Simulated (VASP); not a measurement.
The system is Er4Cl.

```
Er Cl
1.0
     5.48724    0.00000    0.00000
     0.00000    5.48724    0.00000
     0.00000    0.00000    4.85157
Er Cl
4 1
Direct
  0.78976 0.50000 0.00000
  0.21024 0.50000 0.00000
  0.50000 0.21024 0.00000
  0.50000 0.78976 0.00000
  0.00000 0.00000 0.00000
```

The cell was generated, and may not be a known phase.

```yaml
Program: VASP 6.6.1
Task: relaxation of cell and atoms
Functional: PBE
Potentials_or_basis: VASP PAW PBE potentials, release 64 (Er_3, Cl), 4f in core
Cutoff: 500 eV
k_mesh: 4 × 4 × 4
Occupations: gaussian, width 0.1 eV
Spin: no spin polarisation
```

At the start: pressure 28.7 GPa; volume 29.22 Å³/atom.

Q: How do energy, volume and symmetry change on relaxing?

A: Over 15 steps the energy falls by 2440.8 meV/atom and the volume is 37.18 Å³/atom (+27.3 %); space group P4/mmm (No. 123, to 0.1 Å) before and after.

Step by step:
| step | energy change (eV) | largest force (eV/Å) | pressure (GPa) | volume (Å³) |
| --- | --- | --- | --- | --- |
| 1 | 0.0000 | 3.2862 | 28.73 | 146.08 |
| 2 | -9.2571 | 1.5760 | -1.96 | 273.60 |
| 3 | -8.9868 | 1.2356 | 0.78 | 229.40 |
| 4 | -9.2884 | 1.6178 | -1.43 | 262.38 |
| 5 | -10.2747 | 0.7078 | -2.22 | 251.46 |
| 6 | -11.3130 | 0.1060 | -2.89 | 234.50 |
| 7 | -11.0458 | 0.7691 | 1.65 | 192.24 |
| 8 | -11.7671 | 0.4030 | -2.69 | 221.82 |
| 9 | -11.8557 | 0.4514 | -2.28 | 215.81 |
| 10 | -12.0476 | 0.5467 | 0.45 | 185.81 |
| 11 | -12.0583 | 0.5229 | -0.18 | 190.86 |
| 12 | -12.1565 | 0.3662 | -0.03 | 187.35 |
| 13 | -12.2003 | 0.0565 | 0.28 | 182.87 |
| 14 | -12.2006 | 0.0839 | 0.26 | 183.20 |
| 15 | -12.2042 | 0.0119 | -0.03 | 185.89 |

Final structure:
```
Er Cl
1.0
     7.60368    0.00000    0.00000
     0.00000    7.60368    0.00000
     0.00000    0.00000    3.21517
Er Cl
4 1
Direct
  0.79591 0.50000 0.00000
  0.20409 0.50000 0.00000
  0.50000 0.20409 0.00000
  0.50000 0.79591 0.00000
  0.00000 0.00000 0.00000
```

Caveat: the volume moved by over 15 % at a fixed basis, so the end points are rough; the highest band is partly filled, so the run has too few bands; the run has no spin polarisation.

Timing: the PBE cell relaxation behind this (5 atoms in its input) took 31 min on one MPI rank of Intel Xeon Platinum 8259CL (Skylake/Cascade Lake). Launch command: `mpirun -np 1 vasp_std > vasp.out`. The host was shared with other jobs, which can slow a run.
